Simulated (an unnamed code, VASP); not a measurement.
CdPb2 in VASP and in the unnamed code

The input INCAR:

```
PREC = Accurate
ENCUT = 600
EDIFF = 1E-6
ISMEAR = 0
SIGMA = 0.1
LREAL = False
LASPH = True
NELM = 80
ALGO = Normal
ISIF = 3
LWAVE = False
LCHARG = False
GGA = PE
IBRION = 2
NSW = 90
EDIFFG = -0.04
```

Contents of KPOINTS:

```
regular mesh
0
Gamma
  6 6 4
```

Contents of POSCAR:

```
CdPb2
1.0
    4.4104385561      0.0000000000      0.0000000000
   -2.2052192780      3.8195518314      0.0000000000
    0.0000000000      0.0000000000      4.7621014310
Cd Pb
1 2
Direct
    0.0000000000      0.0000000000      0.0000000000
    0.3333333333      0.6666666667      0.5000000000
    0.6666666667      0.3333333333      0.5000000000
```

Input for the unnamed code:

```yaml
crystal:
  lattice:
    - [4.4104385561, 0.0, 0.0]
    - [-2.205219278, 3.8195518314, 0.0]
    - [0.0, 0.0, 4.762101431]
  atoms:
    - { symbol: Cd, position: [0.0, 0.0, 0.0] }
    - { symbol: Pb, position: [0.3333333333, 0.6666666667, 0.5] }
    - { symbol: Pb, position: [0.6666666667, 0.3333333333, 0.5] }
basis:
  ecutwfc: 420
kpoints:
  mp_grid: { grid: [6, 6, 4] }
hamiltonian:
  xc: pbe
scf:
  occupations: { method: gaussian, width: 0.1 }
  lower_state_search: "off"
output:
  forces: true
  stress: true
  eigenvalues: true
relax:
  adjacent_minimum: "off"
  f_tol: 0.04
  max_steps: 70
  cell: { stress_tol: 0.4 }
```

Alike in both runs: task relaxation of cell and atoms; functional PBE; k mesh 6 × 6 × 4; occupations gaussian, width 0.1 eV; no spin polarisation.

|  | VASP | unnamed code |
| --- | --- | --- |
| version | VASP 6.6.1 | unnamed code |
| potentials or method | VASP PAW PBE potentials, release 64 (Cd, Pb_d) | scalar-relativistic, plane waves, PAW |
| plane-wave cutoff (eV) | 600 | 420 |
| valence electrons in the cell | 40 | 48 |

The unnamed code gave:

* gap on the k mesh at the Fermi level, each at its own relaxed structure (eV): none
* relaxed volume (Å³/atom): 31.02
* relaxed cell length with the largest relative difference (Å): 5.422
* energy change over the relaxation (meV/atom): -1083

Task: Which values does VASP return?

Result: gap on the k mesh at the Fermi level, each at its own relaxed structure (eV): none; relaxed volume (Å³/atom): 30.96; relaxed cell length with the largest relative difference (Å): 5.415; energy change over the relaxation (meV/atom): -1077.

A gap of «none» marks a metal or a gap that the smearing closes. The two sets of potentials don't hold the same shells in valence.

Caveats: the volume moved by over 15 % (VASP). The runs have no spin-orbit coupling, so splittings on Pb are missing.

Time and hardware:

|  | VASP | unnamed code |
| --- | --- | --- |
| wall time | not given | 49 s |
| run on | 1 core | 1 thread |
| processor | Intel Xeon 6975P-C (Granite Rapids) | Arm Neoverse V1 |
| launch command | `mpirun -np 1 vasp_std > vasp.out` | `dft run input.yaml --threads 1 --pin off --max-ram 2560MiB --backend cpu --events-out ev --progress --plain --runs-dir out` |

Each time is that of a single run on a shared host, so it is rough. The unnamed code's time covers its whole relaxation, of 16 steps. The unnamed code was a development build. These times show the scale of the cost.
